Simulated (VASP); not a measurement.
CuF (relaxed from the wurtzite structure, space group P6_3mc) is relaxed at rising pressure, each step from the one before. Symmetry mostly holds the structure type, and other phases were not tried. The mesh follows the cell, and a change of mesh leaves a small step in the series.

Input:

```xyz
4
Lattice="2.7536 0.0000 0.0000 -1.3768 2.3847 0.0000 0.0000 0.0000 6.7573" Properties=species:S:1:pos:R:3 pbc="T T T"
Cu     0.0000     1.5898     0.3149
Cu     1.3768     0.7949     3.6936
F      0.0000     1.5898     2.2191
F      1.3768     0.7949     5.5977
```

Calculation: PBEsol GGA, VASP's PBE PAW potentials (set 64) (plane waves; VASP 6.6.1). Settings: 620 eV cut-off, 9×9×4 Γ-centred mesh, Gaussian smearing of 0.050 eV, potentials Cu F.

```json
[
 {"P (GPa)": "0", "V (Å³/atom)": "11.09", "H − H(0) (eV/atom)": "0.000", "space group": "P6_3mc", "k-mesh": "9×9×4"},
 {"P (GPa)": "5", "V (Å³/atom)": "10.49", "H − H(0) (eV/atom)": "0.338", "space group": "P6_3mc", "k-mesh": "9×9×4"},
 {"P (GPa)": "10", "V (Å³/atom)": "[?]", "H − H(0) (eV/atom)": "[?]", "space group": "P6_3mc", "k-mesh": "10×10×4"},
 {"P (GPa)": "20", "V (Å³/atom)": "9.43", "H − H(0) (eV/atom)": "1.269", "space group": "P6_3mc", "k-mesh": "10×10×4"},
 {"P (GPa)": "30", "V (Å³/atom)": "[?]", "H − H(0) (eV/atom)": "[?]", "space group": "P6_3mc", "k-mesh": "10×10×4"},
 {"P (GPa)": "45", "V (Å³/atom)": "8.48", "H − H(0) (eV/atom)": "2.663", "space group": "P6_3mc", "k-mesh": "10×10×4"}
]
```

Q: Complete the blanks.

A: 
- 30, V (Å³/atom): 8.99
- 30, H − H(0) (eV/atom): 1.845
- 10, V (Å³/atom): 10.05
- 10, H − H(0) (eV/atom): 0.660

Pressures at which the relaxation failed are left out.

The structure was generated: CuF was put into the wurtzite type (P6_3mc), which need not be its known phase.
